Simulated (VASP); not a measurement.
OSZICAR of a VASP run on GeF4 (space group I-43m):

File OSZICAR:
```
...
DAV: 201     0.160207817587E+03    0.11217E-02   -0.24759E-07   248   0.491E-03    0.393E-03
DAV: 202     0.160208913526E+03    0.10959E-02   -0.22600E-07   202   0.465E-03    0.383E-03
DAV: 203     0.160209982175E+03    0.10686E-02   -0.22285E-07   232   0.472E-03    0.374E-03
DAV: 204     0.160211026113E+03    0.10439E-02   -0.20099E-07   216   0.456E-03    0.364E-03
DAV: 205     0.160212043476E+03    0.10174E-02   -0.20494E-07   232   0.446E-03    0.356E-03
DAV: 206     0.160213037905E+03    0.99443E-03   -0.18621E-07   201   0.425E-03    0.347E-03
DAV: 207     0.160214007418E+03    0.96951E-03   -0.18169E-07   232   0.431E-03    0.339E-03
DAV: 208     0.160214954100E+03    0.94668E-03   -0.17102E-07   208   0.412E-03    0.331E-03
DAV: 209     0.160215878184E+03    0.92408E-03   -0.16284E-07   216   0.405E-03    0.323E-03
DAV: 210     0.160216780066E+03    0.90188E-03   -0.15236E-07   216   0.394E-03    0.315E-03
DAV: 211     0.160217659379E+03    0.87931E-03   -0.15295E-07   218   0.386E-03    0.308E-03
DAV: 212     0.160218519043E+03    0.85966E-03   -0.13866E-07   224   0.372E-03    0.300E-03
DAV: 213     0.160219357041E+03    0.83800E-03   -0.13408E-07   216   0.370E-03    0.293E-03
DAV: 214     0.160220175026E+03    0.81799E-03   -0.13007E-07   232   0.357E-03    0.286E-03
DAV: 215     0.160220973984E+03    0.79896E-03   -0.11997E-07   200   0.346E-03    0.279E-03
DAV: 216     0.160221753226E+03    0.77924E-03   -0.11721E-07   200   0.341E-03    0.272E-03
DAV: 217     0.160222514055E+03    0.76083E-03   -0.11025E-07   217   0.334E-03    0.266E-03
DAV: 218     0.160223256808E+03    0.74275E-03   -0.10299E-07   216   0.321E-03    0.259E-03
DAV: 219     0.160223980792E+03    0.72398E-03   -0.10392E-07   224   0.318E-03    0.254E-03
DAV: 220     0.160224688701E+03    0.70791E-03   -0.92993E-08   216   0.308E-03    0.247E-03
DAV: 221     0.160225378739E+03    0.69004E-03   -0.90131E-08   200   0.301E-03    0.241E-03
DAV: 222     0.160226052067E+03    0.67333E-03   -0.90196E-08   200   0.293E-03    0.236E-03
DAV: 223     0.160226710272E+03    0.65821E-03   -0.79682E-08   200   0.288E-03    0.230E-03
DAV: 224     0.160227351739E+03    0.64147E-03   -0.79280E-08   200   0.281E-03    0.224E-03
DAV: 225     0.160227978041E+03    0.62630E-03   -0.75290E-08   200   0.275E-03    0.219E-03
DAV: 226     0.160228589612E+03    0.61157E-03   -0.71697E-08   216   0.265E-03    0.214E-03
DAV: 227     0.160229186324E+03    0.59671E-03   -0.67753E-08   216   0.262E-03    0.209E-03
DAV: 228     0.160229768563E+03    0.58224E-03   -0.65791E-08   216   0.254E-03    0.204E-03
DAV: 229     0.160230336905E+03    0.56834E-03   -0.62105E-08   200   0.251E-03    0.199E-03
DAV: 230     0.160230891749E+03    0.55484E-03   -0.59099E-08   200   0.243E-03    0.194E-03
DAV: 231     0.160231433242E+03    0.54149E-03   -0.55961E-08   200   0.237E-03    0.189E-03
DAV: 232     0.160231961773E+03    0.52853E-03   -0.54010E-08   200   0.231E-03    0.185E-03
DAV: 233     0.160232477616E+03    0.51584E-03   -0.50312E-08   200   0.227E-03    0.180E-03
DAV: 234     0.160232980871E+03    0.50326E-03   -0.50670E-08   200   0.219E-03    0.176E-03
DAV: 235     0.160233472772E+03    0.49190E-03   -0.45047E-08   200   0.218E-03    0.172E-03
DAV: 236     0.160233952249E+03    0.47948E-03   -0.44023E-08   200   0.213E-03    0.167E-03
DAV: 237     0.160234419995E+03    0.46775E-03   -0.43363E-08   200   0.207E-03    0.164E-03
DAV: 238     0.160234877248E+03    0.45725E-03   -0.40270E-08   200   0.199E-03    0.160E-03
DAV: 239     0.160235323092E+03    0.44584E-03   -0.38195E-08   200   0.199E-03    0.156E-03
DAV: 240     0.160235758253E+03    0.43516E-03   -0.37345E-08   200   0.193E-03    0.152E-03
DAV: 241     0.160236183085E+03    0.42483E-03   -0.35064E-08   200   0.188E-03    0.149E-03
DAV: 242     0.160236597808E+03    0.41472E-03   -0.33620E-08   200   0.185E-03    0.145E-03
DAV: 243     0.160237002362E+03    0.40455E-03   -0.31812E-08   200   0.181E-03    0.141E-03
DAV: 244     0.160237397301E+03    0.39494E-03   -0.31324E-08   200   0.175E-03    0.138E-03
DAV: 245     0.160237782939E+03    0.38564E-03   -0.28745E-08   200   0.173E-03    0.135E-03
DAV: 246     0.160238159225E+03    0.37629E-03   -0.27930E-08   200   0.168E-03    0.131E-03
DAV: 247     0.160238526365E+03    0.36714E-03   -0.26765E-08   200   0.165E-03    0.128E-03
DAV: 248     0.160238885000E+03    0.35863E-03   -0.25546E-08   200   0.160E-03    0.125E-03
DAV: 249     0.160239234930E+03    0.34993E-03   -0.23686E-08   200   0.158E-03    0.122E-03
DAV: 250     0.160239576422E+03    0.34149E-03   -0.23290E-08   200   0.153E-03    0.119E-03
DAV: 251     0.160239909795E+03    0.33337E-03   -0.21829E-08   200   0.150E-03    0.117E-03
DAV: 252     0.160240235223E+03    0.32543E-03   -0.21032E-08   200   0.146E-03    0.114E-03
DAV: 253     0.160240552696E+03    0.31747E-03   -0.20067E-08   200   0.143E-03    0.111E-03
DAV: 254     0.160240862929E+03    0.31023E-03   -0.18982E-08   200   0.138E-03    0.108E-03
DAV: 255     0.160241165511E+03    0.30258E-03   -0.17801E-08   200   0.139E-03    0.106E-03
DAV: 256     0.160241460835E+03    0.29532E-03   -0.17502E-08   200   0.134E-03    0.103E-03
DAV: 257     0.160241749145E+03    0.28831E-03   -0.16279E-08   200   0.131E-03    0.101E-03
DAV: 258     0.160242030572E+03    0.28143E-03   -0.15748E-08   200   0.127E-03    0.983E-04
DAV: 259     0.160242305083E+03    0.27451E-03   -0.15052E-08   200   0.124E-03    0.961E-04
DAV: 260     0.160242573380E+03    0.26830E-03   -0.14094E-08   200   0.119E-03    0.937E-04
DAV: 261     0.160242834910E+03    0.26153E-03   -0.13690E-08   200   0.118E-03    0.916E-04
DAV: 262     0.160243090520E+03    0.25561E-03   -0.12764E-08   200   0.114E-03    0.892E-04
DAV: 263     0.160243339719E+03    0.24920E-03   -0.12422E-08   200   0.112E-03    0.873E-04
DAV: 264     0.160243583298E+03    0.24358E-03   -0.11607E-08   200   0.109E-03    0.850E-04
DAV: 265     0.160243820736E+03    0.23744E-03   -0.11099E-08   200   0.107E-03    0.831E-04
DAV: 266     0.160244052693E+03    0.23196E-03   -0.10735E-08   200   0.104E-03    0.810E-04
DAV: 267     0.160244278963E+03    0.22627E-03   -0.10198E-08   200   0.102E-03    0.792E-04
DAV: 268     0.160244500063E+03    0.22110E-03   -0.95436E-09   200   0.987E-04    0.772E-04
DAV: 269     0.160244715608E+03    0.21555E-03   -0.91757E-09   200   0.980E-04    0.754E-04
DAV: 270     0.160244926246E+03    0.21064E-03   -0.86602E-09   200   0.944E-04    0.735E-04
DAV: 271     0.160245131550E+03    0.20530E-03   -0.83900E-09   200   0.924E-04    0.719E-04
DAV: 272     0.160245332179E+03    0.20063E-03   -0.80803E-09   200   0.888E-04    0.701E-04
DAV: 273     0.160245527925E+03    0.19575E-03   -0.74951E-09   200   0.887E-04    0.685E-04
DAV: 274     0.160245719050E+03    0.19113E-03   -0.72595E-09   200   0.857E-04    0.668E-04
DAV: 275     0.160245905512E+03    0.18646E-03   -0.68393E-09   200   0.845E-04    0.652E-04
DAV: 276     0.160246087650E+03    0.18214E-03   -0.66096E-09   200   0.815E-04    0.636E-04
DAV: 277     0.160246265308E+03    0.17766E-03   -0.62214E-09   200   0.811E-04    0.621E-04
DAV: 278     0.160246438819E+03    0.17351E-03   -0.59991E-09   200   0.781E-04    0.606E-04
DAV: 279     0.160246608130E+03    0.16931E-03   -0.55510E-09   200   0.770E-04    0.592E-04
DAV: 280     0.160246773378E+03    0.16525E-03   -0.55539E-09   200   0.745E-04    0.578E-04
DAV: 281     0.160246934745E+03    0.16137E-03   -0.50035E-09   200   0.728E-04    0.564E-04
DAV: 282     0.160247092175E+03    0.15743E-03   -0.50288E-09   200   0.707E-04    0.550E-04
DAV: 283     0.160247245867E+03    0.15369E-03   -0.46428E-09   200   0.695E-04    0.538E-04
DAV: 284     0.160247395974E+03    0.15011E-03   -0.44392E-09   200   0.671E-04    0.524E-04
DAV: 285     0.160247542346E+03    0.14637E-03   -0.42386E-09   200   0.660E-04    0.512E-04
DAV: 286     0.160247685335E+03    0.14299E-03   -0.41356E-09   200   0.637E-04    0.500E-04
DAV: 287     0.160247824913E+03    0.13958E-03   -0.37589E-09   200   0.631E-04    0.488E-04
DAV: 288     0.160247961128E+03    0.13621E-03   -0.36918E-09   200   0.614E-04    0.476E-04
DAV: 289     0.160248094059E+03    0.13293E-03   -0.34794E-09   200   0.604E-04    0.465E-04
DAV: 290     0.160248223861E+03    0.12980E-03   -0.33764E-09   200   0.583E-04    0.453E-04
DAV: 291     0.160248350484E+03    0.12662E-03   -0.31506E-09   200   0.575E-04    0.443E-04
DAV: 292     0.160248474152E+03    0.12367E-03   -0.30909E-09   200   0.554E-04    0.432E-04
DAV: 293     0.160248594831E+03    0.12068E-03   -0.28587E-09   200   0.548E-04    0.422E-04
DAV: 294     0.160248712660E+03    0.11783E-03   -0.27748E-09   200   0.531E-04    0.412E-04
DAV: 295     0.160248827646E+03    0.11499E-03   -0.26025E-09   200   0.523E-04    0.402E-04
DAV: 296     0.160248939915E+03    0.11227E-03   -0.25373E-09   200   0.505E-04    0.392E-04
DAV: 297     0.160249049433E+03    0.10952E-03   -0.23896E-09   200   0.497E-04    0.383E-04
DAV: 298     0.160249156439E+03    0.10701E-03   -0.22646E-09   200   0.478E-04    0.374E-04
DAV: 299     0.160249260819E+03    0.10438E-03   -0.21298E-09   200   0.473E-04    0.365E-04
DAV: 300     0.160249362742E+03    0.10192E-03   -0.20818E-09   200   0.456E-04
   1 F= 0.16024936E+03 E0= 0.16024936E+03  d E =-.754221E-11
       N       E                     dE             ncg
       N       E                     dE             ncg
       N       E                     dE             ncg
       N       E                     dE             ncg
       N       E                     dE             ncg
       N       E                     dE             ncg
       N       E                     dE             ncg
       N       E                     dE             ncg
       N       E                     dE             ncg
```

**Question.** Which electronic solver shows in the log?

**Answer.** It is blocked Davidson (ALGO = Normal, or the opening steps of other solvers). The INCAR had ALGO = Normal.

**Question.** Can the final energy be trusted as converged?

**Answer.** The run did not converge; its last values are not results. It stopped with EDIFF = 1E-6, NELM = 300 (modified Becke-Johnson potential (mBJ), plane waves, VASP's PBE PAW potentials (set 64)). mBJ is a potential without an energy functional, so only the levels count.

The structure comes from a computed database's GeF4 entry (I-43m); how it stands against other phases isn't given here. It was relaxed first, which changed the volume by +15 %. The cell's shape comes from a PBE relaxation.
